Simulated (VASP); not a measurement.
These are PBE GGA with D3 dispersion (zero damping), VASP's PBE PAW potentials (set 64) (plane waves; VASP) values and carry that method's errors.

VASP input:

**POSCAR**
```
SrCl2
1.0
  0.0000000000   3.4900000000   3.4900000000
  3.4900000000   0.0000000000   3.4900000000
  3.4900000000   3.4900000000   0.0000000000
Sr Cl
1 2
Direct
  0.0000000000   0.0000000000   0.0000000000
  0.2500000000   0.2500000000   0.2500000000
  0.7500000000   0.7500000000   0.7500000000
```

### KPOINTS
```
K-points
0
Gamma
 5 5 5
0 0 0
```

### INCAR
```
SYSTEM = SrCl2
PREC = Accurate; ENCUT = 520; LREAL = .FALSE.
LASPH = .TRUE.
EDIFF = 1E-6; NELM = 100; ALGO = Normal
LMAXMIX = 4
ISMEAR = 0; SIGMA = 0.05
GGA = PE; IVDW = 11
IBRION = 2; NSW = 60; ISIF = 3
EDIFFG = -0.02
LWAVE = .FALSE.; LCHARG = .FALSE.
```

POTCAR, in this order: Sr_sv Cl (PBE.64 set). Program: vasp_std.

Question: What does the run give for the energy per atom (σ→0), dispersion energy, volume per atom?

Answer: 
* **energy per atom (σ→0)**: -4.420 eV/atom
* **dispersion energy**: -476 meV per cell (one formula unit)
* **volume per atom**: 28.49 Å^3/atom

**OSZICAR**
```
...
DAV:   1    -0.127897721459E+02   -0.66317E-02   -0.94095E-02   432   0.219E+00    0.447E-01
DAV:   2    -0.127864475624E+02    0.33246E-02   -0.81630E-03   384   0.591E-01    0.157E-01
DAV:   3    -0.127857435788E+02    0.70398E-03   -0.21241E-03   552   0.283E-01    0.114E-01
DAV:   4    -0.127857371516E+02    0.64271E-05   -0.16927E-04   576   0.742E-02    0.729E-02
DAV:   5    -0.127857462232E+02   -0.90715E-05   -0.71671E-05   544   0.439E-02    0.142E-02
DAV:   6    -0.127857448623E+02    0.13608E-05   -0.28199E-06   416   0.132E-02    0.391E-03
DAV:   7    -0.127857440808E+02    0.78150E-06   -0.25076E-07   272   0.489E-03
   2 F= -.13261435E+02 E0= -.13261435E+02  d E =-.318753E-03
```

The compound is SrCl2 in the fluorite structure. This run relaxes it. Symmetry was kept, so distortions that lower it aren't found.
